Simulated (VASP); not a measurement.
HfGe:

```
Hf Ge
1.0
     0.00000    2.75415    2.75415
     2.75415    0.00000    2.75415
     2.75415    2.75415    0.00000
Hf Ge
1 1
Direct
  0.75000 0.75000 0.75000
  0.50000 0.50000 0.50000
```

The cell was built by a generator and needn't be a form met in nature.

| Property | Result |
| --- | --- |
| Program | VASP 6.6.1 |
| Task | relaxation of cell and atoms |
| Functional | PBE |
| Potentials or basis | VASP PAW PBE potentials, release 64 (Hf_pv, Ge_d) |
| Cutoff | 520 eV |
| k mesh | 6 × 6 × 6 |
| Occupations | gaussian, width 0.15 eV |
| Spin | no spin polarisation |

At the start: pressure 34.6 GPa; volume 20.89 Å³/atom.

Task: Where does the relaxation end?

Result: Over 3 steps the energy falls by 619.3 meV/atom and the volume is 28.51 Å³/atom (+36.5 %); space group F-43m (No. 216, to 0.05 Å).

The path:
```csv
step,energy change (eV),largest force (eV/Å),pressure (GPa),volume (Å³)
1,0.0000,0.0000,34.63,41.78
2,-0.4416,0.0000,-10.72,75.47
3,-1.2385,0.0000,-0.08,57.02
```

Final structure:
```yaml
crystal:
  lattice:
    - [0.00000, 3.05491, 3.05491]
    - [3.05491, 0.00000, 3.05491]
    - [3.05491, 3.05491, 0.00000]
  atoms:
    - { symbol: Hf, position: [0.75000, 0.75000, 0.75000] }
    - { symbol: Ge, position: [0.50000, 0.50000, 0.50000] }
```

Caveat: the volume moved by over 15 % at a fixed basis, so the end points are rough.

Timing: the PBE cell relaxation behind this (2 atoms in its input) took 29 s of wall time on one MPI rank of Intel Xeon Platinum 8259CL (Skylake/Cascade Lake). The command was `mpirun -np 1 vasp_std > vasp.out`. The host was shared with other jobs.
